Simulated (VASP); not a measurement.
All values below come from PBEsol GGA, VASP's PBE PAW potentials (set 64) (plane waves; VASP).

VASP ran on this input.

**INCAR**
```
SYSTEM  =  MnAs
PREC  =  Accurate; ENCUT  =  400; LREAL  =  .False.
LASPH  =  .True.; ICHARG  =  11
EDIFF  =  1E-7; NELM  =  100; ALGO  =  Normal
LMAXMIX  =  4
ISMEAR  =  0; SIGMA  =  0.05
GGA  =  PS
MAGMOM  =  2*2.4 2*-0.1
ISPIN  =  2
LWAVE  =  .False.; LCHARG  =  .False.; LORBIT  =  11
```

### POSCAR
```
MnAs
1
    3.5735158776     0.0000000000     0.0000000000
   -1.7867579388     3.0947552942     0.0000000000
    0.0000000000    -0.0000000000     5.3056007851
Mn As
2 2
Direct
  0.0000000000   0.0000000000   0.0000000000
  0.0000000000   0.0000000000   0.5000000000
  0.3333330000   0.6666670000   0.2500000000
  0.6666670000   0.3333330000   0.7500000000
```

File KPOINTS:
```
k-points along high-symmetry lines
10
Line-mode
Reciprocal
  0.000000   0.000000   0.000000 ! GAMMA
  0.500000  -0.000000   0.000000 ! M

  0.500000  -0.000000   0.000000 ! M
  0.333333   0.333333   0.000000 ! K

  0.333333   0.333333   0.000000 ! K
  0.000000   0.000000   0.000000 ! GAMMA

  0.000000   0.000000   0.000000 ! GAMMA
  0.000000   0.000000   0.500000 ! A

  0.000000   0.000000   0.500000 ! A
  0.500000  -0.000000   0.500000 ! L

  0.500000  -0.000000   0.500000 ! L
  0.333333   0.333333   0.500000 ! H

  0.333333   0.333333   0.500000 ! H
  0.000000   0.000000   0.500000 ! A

  0.500000  -0.000000   0.500000 ! L
  0.500000  -0.000000   0.000000 ! M

  0.333333   0.333333   0.500000 ! H
  0.333333   0.333333   0.000000 ! K
```

POTCAR, in this order: Mn_pv As (PBE.64 set). Program: vasp_std. Read from the step before: CHGCAR.

Output

OSZICAR:
```
       N       E                     dE             d eps       ncg     rms          rms(c)
DAV:   1     0.290581477769E+03    0.29058E+03   -0.17996E+04  9736   0.139E+03
DAV:   2    -0.156082920889E+02   -0.30619E+03   -0.29697E+03  8984   0.405E+02
DAV:   3    -0.298886773666E+02   -0.14280E+02   -0.13926E+02 10552   0.963E+01
DAV:   4    -0.301276693544E+02   -0.23899E+00   -0.23882E+00  9072   0.120E+01
DAV:   5    -0.301313005722E+02   -0.36312E-02   -0.36310E-02 10152   0.164E+00
DAV:   6    -0.301314156483E+02   -0.11508E-03   -0.11508E-03  9168   0.281E-01
DAV:   7    -0.301314203231E+02   -0.46747E-05   -0.46743E-05 10352   0.544E-02
DAV:   8    -0.301314205395E+02   -0.21646E-06   -0.21641E-06  8320   0.113E-02
DAV:   9    -0.301314205504E+02   -0.10896E-07   -0.10377E-07  6168   0.248E-03
   1 F= -.30131421E+02 E0= -.30128421E+02  d E =-.599836E-02  mag=     4.8316
```

File OUTCAR:
```



 magnetization (x)

# of ion       s       p       d       tot
------------------------------------------
    1        0.031   0.021   2.363   2.415
    2        0.031   0.021   2.363   2.415
    3        0.001  -0.090   0.006  -0.083
    4        0.001  -0.090   0.006  -0.083
--------------------------------------------------
tot          0.064  -0.139   4.738   4.663
```
(Selected blocks of OUTCAR.)

### OUTCAR
```
 val. band max:        8.1821731286   @ k =   0.5000   0.0000   0.3889

 cond. band min:       8.1848017223   @ k =   0.1111   0.1111   0.5000



 spin component 1

 k-point     1 :       0.0000    0.0000    0.0000
  band No.  band energies     occupation
      1     -41.0900      1.00000
      2     -41.0900      1.00000
      3     -41.0680      1.00000
      4     -41.0680      1.00000
      5     -40.9784      1.00000
      6     -40.7669      1.00000
      7      -5.9344      1.00000
      8      -2.5971      1.00000
      9       1.0997      1.00000
     10       3.6769      1.00000
     11       3.6769      1.00000
     12       4.6881      1.00000
     13       5.3598      1.00000
     14       5.3598      1.00000
     15       5.7543      1.00000
     16       5.7544      1.00000
     17       6.9445      1.00000
     18       6.9446      1.00000
     19       8.7352      0.00000
     20       8.9343      0.00000
     21       8.9343      0.00000
     22      10.3758      0.00000
     23      11.9367      0.00000
     24      11.9367      0.00000

 k-point     2 :       0.0556    0.0000    0.0000
  band No.  band energies     occupation
      1     -41.0902      1.00000
      2     -41.0901      1.00000
      3     -41.0682      1.00000
      4     -41.0679      1.00000
      5     -40.9784      1.00000
      6     -40.7666      1.00000
      7      -5.8911      1.00000
      8      -2.5939      1.00000
      9       1.1502      1.00000
     10       3.6660      1.00000
     11       3.6899      1.00000
     12       4.6780      1.00000
     13       5.3106      1.00000
     14       5.3341      1.00000
     15       5.7032      1.00000
     16       5.7728      1.00000
     17       6.9257      1.00000
     18       6.9431      1.00000
     19       8.7002      0.00000
     20       8.7228      0.00000
     21       8.8770      0.00000
     22      10.4446      0.00000
     23      11.3652      0.00000
...
```

The density is held fixed in this step, so its total energy and stress have no physical meaning. The moments are summed over the k-points of the path only, so they are rough. The crystal is a metal here: the "val. band max" and "cond. band min" are just the highest filled and lowest empty levels on the path, not the edges of a gap.

The structure was generated: MnAs was put into the NiAs type type (P6_3/mmc), the structure of its known ferromagnetic phase. It was relaxed first, which changed the volume by -30 % from a guessed starting cell. The run is ferromagnetic, but in a low-moment state: its volume and Mn moments are well below those of the real ferromagnet.
